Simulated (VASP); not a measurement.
```xyz
1
Lattice="0.0000 2.5733 2.5733 2.5733 0.0000 2.5733 2.5733 2.5733 0.0000" Properties=species:S:1:pos:R:3 pbc="T T T"
Sr     0.0000     0.0000     0.0000
```

These are PBEsol GGA, VASP's PBE PAW potentials (set 64) (plane waves; VASP) values and carry that method's errors. Run with 500 eV cut-off, 12×12×12 Γ-centred mesh, first-order Methfessel-Paxton smearing of 0.10 eV, potentials Sr_sv.

Energy and stress use the plane-wave basis of the starting cell.

The ions, cell shape and volume at an external pressure of 20.0 GPa are relaxed. What does this cell relax into?

```xyz
1
Lattice="0.0000 2.3922 2.3922 2.3922 0.0000 2.3922 2.3922 2.3922 0.0000" Properties=species:S:1:pos:R:3 pbc="T T T"
Sr     0.0000     0.0000     0.0000
```
Space group Fm-3m (225), at a tolerance of 0.03 Å.

How do energy and volume change from the first to the last step?

The energy (σ→0) changes by +605.6 meV/atom and the volume by -19.7 %, in 3 ionic steps.

The compound is Sr in the fcc structure. This run relaxes it under an external pressure of 20 GPa. Symmetry was kept, so distortions that lower it aren't found.
